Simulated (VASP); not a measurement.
These are vdW-DF-cx, VASP's PBE PAW potentials (set 64) (plane waves; VASP 6.6.1) values and carry that method's errors.

The input files of a VASP run:

### KPOINTS
```
k-points along high-symmetry lines
10
Line-mode
Reciprocal
  0.000000   0.000000   0.000000 ! GAMMA
 -0.000000   0.500000   0.000000 ! M

 -0.000000   0.500000   0.000000 ! M
 -0.333333   0.666667   0.000000 ! K

 -0.333333   0.666667   0.000000 ! K
  0.000000   0.000000   0.000000 ! GAMMA

  0.000000   0.000000   0.000000 ! GAMMA
  0.000000   0.000000   0.500000 ! A

  0.000000   0.000000   0.500000 ! A
 -0.000000   0.500000   0.500000 ! L

 -0.000000   0.500000   0.500000 ! L
 -0.333333   0.666667   0.500000 ! H

 -0.333333   0.666667   0.500000 ! H
  0.000000   0.000000   0.500000 ! A

 -0.000000   0.500000   0.500000 ! L
 -0.000000   0.500000   0.000000 ! M

 -0.333333   0.666667   0.500000 ! H
 -0.333333   0.666667   0.000000 ! K
```

### INCAR
```
! general
SYSTEM   = MnSb
PREC     = Accurate
ENCUT    = 520
LREAL    = .FALSE.
LASPH    = .TRUE.
ICHARG   = 11

! electronic loop
EDIFF    = 1E-7
NELM     = 100
ALGO     = Normal
LMAXMIX  = 4

! smearing
ISMEAR   = 0
SIGMA    = 0.05

! functional
GGA      = CX
LUSE_VDW = .TRUE.
AGGAC    = 0.0

! spin
ISPIN    = 2
MAGMOM   = 2*2.9 2*-0.1

! output
LWAVE    = .FALSE.
LCHARG   = .FALSE.
LORBIT   = 11
```

**POSCAR**
```
MnSb
3.9997230
  0.4999999373  -0.8660253139   0.0000000000
  0.4999999373   0.8660253139   0.0000000000
  0.0000000000   0.0000000000   1.3670170905
Mn Sb
2 2
direct
  1.0000000000   1.0000000000   0.5000000000
  1.0000000000   1.0000000000   0.0000000000
  0.3333330000   0.6666670000   0.2500000000
  0.6666670000   0.3333330000   0.7500000000
```

POTCAR, in this order: Mn_pv Sb (PBE.64 set). Program: vasp_std. Read from the step before: CHGCAR.

What VASP printed:

OSZICAR:
```
       N       E                     dE             d eps       ncg     rms          rms(c)
DAV:   1     0.318218571011E+03    0.31822E+03   -0.19526E+04 10168   0.147E+03
DAV:   2    -0.174834316402E+01   -0.31997E+03   -0.31014E+03  9437   0.400E+02
DAV:   3    -0.160789550248E+02   -0.14331E+02   -0.13839E+02 10709   0.951E+01
DAV:   4    -0.163796450316E+02   -0.30069E+00   -0.29905E+00  9759   0.131E+01
DAV:   5    -0.163868765622E+02   -0.72315E-02   -0.72310E-02 10289   0.229E+00
DAV:   6    -0.163872120082E+02   -0.33545E-03   -0.33545E-03 10572   0.439E-01
DAV:   7    -0.163872259571E+02   -0.13949E-04   -0.13948E-04 11012   0.745E-02
DAV:   8    -0.163872261671E+02   -0.21004E-06   -0.21023E-06 10401   0.866E-03
DAV:   9    -0.163872261687E+02   -0.16316E-08   -0.23140E-08  5992   0.124E-03
   1 F= -.16387226E+02 E0= -.16383787E+02  d E =-.687833E-02  mag=     5.6715
```

**OUTCAR**
```



 magnetization (x)

# of ion       s       p       d       tot
------------------------------------------
    1        0.031   0.023   2.744   2.797
    2        0.031   0.023   2.744   2.797
    3        0.008  -0.106   0.005  -0.094
    4        0.008  -0.106   0.005  -0.094
--------------------------------------------------
tot          0.077  -0.168   5.497   5.407
```
(Selected blocks of OUTCAR.)

### OUTCAR
```
 val. band max:        9.1451339865   @ k =   0.0000   0.5000   0.4444

 cond. band min:       9.1468793679   @ k =   0.0000   0.1111   0.5000



 spin component 1

 k-point     1 :       0.0000    0.0000    0.0000
  band No.  band energies     occupation
      1     -40.3486      1.00000
      2     -40.3486      1.00000
      3     -40.3336      1.00000
      4     -40.3336      1.00000
      5     -40.1051      1.00000
      6     -39.9550      1.00000
      7      -3.3159      1.00000
      8       0.3904      1.00000
      9       2.9218      1.00000
     10       4.9550      1.00000
     11       4.9550      1.00000
     12       5.8395      1.00000
     13       6.2487      1.00000
     14       6.2487      1.00000
     15       6.6595      1.00000
     16       6.6595      1.00000
     17       7.6471      1.00000
     18       7.6472      1.00000
     19       9.2853      0.00004
     20       9.6956      0.00000
     21       9.6957      0.00000
     22      11.9025      0.00000
     23      11.9026      0.00000
     24      12.2331      0.00000
     25      12.2551      0.00000

 k-point     2 :       0.0000    0.0556    0.0000
  band No.  band energies     occupation
      1     -40.3487      1.00000
      2     -40.3486      1.00000
      3     -40.3336      1.00000
      4     -40.3336      1.00000
      5     -40.1051      1.00000
      6     -39.9550      1.00000
      7      -3.2789      1.00000
      8       0.3871      1.00000
      9       2.9646      1.00000
     10       4.9553      1.00000
     11       4.9669      1.00000
     12       5.8301      1.00000
     13       6.2227      1.00000
     14       6.2319      1.00000
     15       6.6318      1.00000
     16       6.6693      1.00000
     17       7.6401      1.00000
     18       7.6470      1.00000
     19       9.2720      0.00017
     20       9.4117      0.00000
     21       9.5804      0.00000
     22      11.4899      0.00000
...
```

The density is held fixed in this step, so its total energy and stress have no physical meaning. Unless said otherwise, spin-orbit coupling is left out, though it shifts the bands of the heavy elements here.

The compound is MnSb in the NiAs type structure. It was relaxed first, which changed the volume by -11 %.
